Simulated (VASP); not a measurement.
**TlF (distorted rocksalt), PBEsol single-point calculation: VASP's output and the unnamed code's**

POSCAR

```
Tl F
 1.0000000000000000
     0.0335000000000000    2.7654999999999998    2.7216999999999998
     2.7812999999999999    0.0491000000000000    2.7061000000000002
     2.8409000000000000    2.8094999999999999   -0.0106000000000000
 Tl  F
   1   1
Cartesian
  2.9683951999999998  2.9579603999999997  5.3592400999999992
  2.7544770999999999  2.8982214599999998  2.8161639399999996
```

VASP ran with the recommended PBE PAW datasets (20 valence electrons in the cell).

From OUTCAR

```
k-points           NKPTS =    112   k-points in BZ     NKDIM =    112   number of bands    NBANDS=     17

   NELECT =      20.0000    total number of electrons

   dimension x,y,z NGX =    30 NGY =   30 NGZ =   30
   dimension x,y,z NGXF=    60 NGYF=   60 NGZF=   60

  energy-cutoff  :      520.00
  volume of cell :       41.98
      direct lattice vectors                 reciprocal lattice vectors
     0.033500000  2.765500000  2.721700000    -0.181138074  0.183852363  0.182835880
     2.781300000  0.049100000  2.706100000     0.182868192 -0.184214276  0.184927985
     2.840900000  2.809500000 -0.010600000     0.175105362  0.178181602 -0.183204339

 k-points in reciprocal lattice and weights: KPOINTS created by Atomic Simulation Env
   0.00000000  0.00000000  0.00000000       0.005
   0.16666667 -0.00000000 -0.00000000       0.009
   0.33333333  0.00000000 -0.00000000       0.009
   0.50000000 -0.00000000  0.00000000       0.005
   0.00000000  0.16666667 -0.00000000       0.009
   0.16666667  0.16666667  0.00000000       0.009
   0.33333333  0.16666667  0.00000000       0.009
   0.50000000  0.16666667  0.00000000       0.009
   ...

 E-fermi :   3.1224

 k-point     1 :       0.0000    0.0000    0.0000
  band No.  band energies     occupation
      1     -18.6566      2.00000
      2      -6.9255      2.00000
      3      -6.9036      2.00000
      4      -6.8945      2.00000
      5      -6.8177      2.00000
      6      -6.7796      2.00000
      7      -2.5053      2.00000
      8      -0.2553      2.00000
      9      -0.1817      2.00000
     10      -0.1475      2.00000
     11      12.1362      0.00000
     12      12.4970      0.00000
     13      12.7218      0.00000
     14      14.6478      0.00000
     15      15.7078      0.00000
     16      15.9556      0.00000
     17      16.2377      0.00000

 k-point     2 :       0.1667   -0.0000   -0.0000
  band No.  band energies     occupation
      1     -18.6365      2.00000
      2      -6.9244      2.00000
      3      -6.8980      2.00000
      4      -6.8699      2.00000
      5      -6.8226      2.00000
      6      -6.7973      2.00000
      7      -2.6244      2.00000
      8      -0.1776      2.00000
      9      -0.1288      2.00000
     10       0.3158      2.00000
     11       9.6739      0.00000
     12      11.4198      0.00000
     13      11.8947      0.00000
     14      13.9138      0.00000
     15      16.3029      0.00000
     16      16.6944      0.00000
     17      17.7103      0.00000

 k-point     3 :       0.3333    0.0000   -0.0000
  band No.  band energies     occupation
      1     -18.5958      2.00000
      2      -6.9618      2.00000
      3      -6.9316      2.00000
      4      -6.9056      2.00000
      5      -6.7536      2.00000
      6      -6.7505      2.00000
      7      -2.7093      2.00000
      8      -0.0632      2.00000
      9      -0.0163      2.00000
     10       1.4412      2.00000
     11       6.3036      0.00000
     12      10.2908      0.00000
     13      10.7211      0.00000
     14      13.7282      0.00000
     15      17.0602      0.00000
     16      17.6565      0.00000
     17      18.3140      0.00000

 k-point     4 :       0.5000   -0.0000    0.0000
  band No.  band energies     occupation
      1     -18.5756      2.00000
      2      -6.9811      2.00000
      3      -6.9627      2.00000
      4      -6.9381      2.00000
      5      -6.7136      2.00000
      6      -6.7077      2.00000
      7      -2.6948      2.00000
      8      -0.0088      2.00000
      9       0.0401      2.00000
     10       2.5062      2.00000
     11       4.4376      0.00000
     12       9.8260      0.00000
     13      10.2419      0.00000
     14      13.8276      0.00000
     15      17.1914      0.00000
     16      17.8198      0.00000
     17      18.1956      0.00000

 k-point     5 :       0.0000    0.1667   -0.0000
  band No.  band energies     occupation
      1     -18.6360      2.00000
      2      -6.9159      2.00000
      3      -6.8940      2.00000
      4      -6.8744      2.00000
      5      -6.8191      2.00000
      6      -6.8013      2.00000
      7      -2.6369      2.00000
      8      -0.1711      2.00000
      9      -0.1266      2.00000
     10       0.3094      2.00000
     11       9.8007      0.00000
     12      11.4292      0.00000
     13      11.7954      0.00000
     14      13.8053      0.00000
     15      16.2922      0.00000
     16      16.5995      0.00000
     17      17.7104      0.00000

 ...

  Total        0.2005861      0.0587603      0.4451899     -0.0316864     -0.0011001      0.0173015
  in kB        7.6562936      2.2428593     16.9927244     -1.2094577     -0.0419907      0.6603925
  external PRESSURE =       8.9639591 kB  Pullay stress =       0.0000000 kB

 POSITION                                       TOTAL-FORCE (eV/Angst)
 -----------------------------------------------------------------------------------
      2.96840      2.95796      5.35924        -0.079858     -0.014010      0.114584
      2.75448      2.89822      2.81616         0.079858      0.014010     -0.114584
 -----------------------------------------------------------------------------------
    total drift:                               -0.000038     -0.000160      0.000035

  FREE ENERGIE OF THE ION-ELECTRON SYSTEM (eV)
  ---------------------------------------------------
  free  energy   TOTEN  =        -7.8107935956 eV

  energy  without entropy=       -7.8107935956  energy(sigma->0) =       -7.81079360
```

Datasets and cutoffs are each program's own. VASP's cell holds 20 valence electrons and the unnamed code's 20. The unnamed code's stress includes a Pulay correction; VASP's doesn't.

Q: What does the unnamed code give for the same cell and level of theory?

A: gap between bands v and c on the k mesh 1.83 eV; least direct gap on the k mesh 1.83 eV; pressure 1.1 GPa; largest force 0.13 eV/Å.

The unnamed code printed

```
SCF 1 converged in 6 iterations: F = -12096.530373 eV  dr2 = 1.54e-8
  greatest PAW one-centre occupation: 0.969 electrons in one spin orbital (limit 2), on the Tl atom at site 0 (counted from 0), in its partial waves of l = 2
SCF converged after 6 iterations
Free energy (F): -12096.530373 eV
Harris-Foulkes:  -12096.530373 eV  (|F-HF|=1.40e-8)
Internal energy: -12096.530373 eV  (E = F + TS)
E sigma→0 (E₀):  -12096.530373 eV
Fermi energy:    6.745599 eV
--- Per-component energies (eV) ---
  E_band       = -44.045217
  E_kinetic    = 537.520407
  E_local      = -1511.964027  (includes V_loc(G=0)·N_el)
  E_nonlocal   = 393.825722
  E_hartree    = 558.038751
  E_xc         = -307.929011
  E_vxc        = -243.902227  (∫ρ·V_xc dr)
  E_paw        = -10208.651483  (= ΣΔE_a)
  E_vpaw       = -335.605657  (= ΣTr[D̂ρ^β])
  E_aug_tail   = 0.002039  (compensation charges beyond the density's cutoff)
  E_ewald      = -1557.453477
  E_core_change = 0.080708  (= ΣΔE_core)
  E_smearing   = -0.000000  (= −TS)
  E_closure    = 0.000000  (closes the sum)
  Σ components = -12096.530373   (vs F -12096.530373, Δ=0.00e0)
--- Forces (eV/Å), atoms counted from 1 ---
  atom   1  Tl    -0.07654071    -0.01353418     0.11024658
  atom   2  F      0.07652586     0.01352744    -0.11023976
  max |Σ_I F_I| component: 1.48e-5 eV/Å
--- Stress (GPa, compression-positive) ---
        0.940704      -0.119289       0.058875
       -0.119289       0.428873      -0.005375
        0.058875      -0.005375       1.872631
  P = ⅓ Tr σ = 1.0807 GPa (10.807 kbar)
--- Band table (eV; the first three rows and the last of 112) ---
  k-point 0: bands = ["-15.4342", "-3.7040", "-3.6829", "-3.6737", "-3.5974", "-3.5598", "0.7331", "2.9677", "3.0409", "3.0748", "15.3687", "15.7296", "15.9532", "17.8656"]
  k-point 1: bands = ["-15.4153", "-3.7076", "-3.6774", "-3.6688", "-3.5940", "-3.5689", "0.5990", "3.0406", "3.1193", "3.5273", "12.6726", "14.9652", "15.1199", "17.3508"]
  k-point 2: bands = ["-15.3772", "-3.7376", "-3.7200", "-3.7027", "-3.5356", "-3.5266", "0.4815", "3.1847", "3.2265", "4.6342", "9.4411", "13.8399", "14.0117", "17.2038"]
  k-point 111: bands = ["-15.3557", "-3.7464", "-3.7284", "-3.7209", "-3.5021", "-3.4787", "0.3606", "3.2170", "3.2567", "5.7731", "7.7270", "13.4526", "13.5891", "17.2222"]
```

Run time: the PBEsol single point behind this (2 atoms in its input) needed 92 s of wall time on one MPI rank of Intel Xeon Platinum 8488C. Command: `mpirun -np 1 vasp_std`. The host was shared with other jobs.
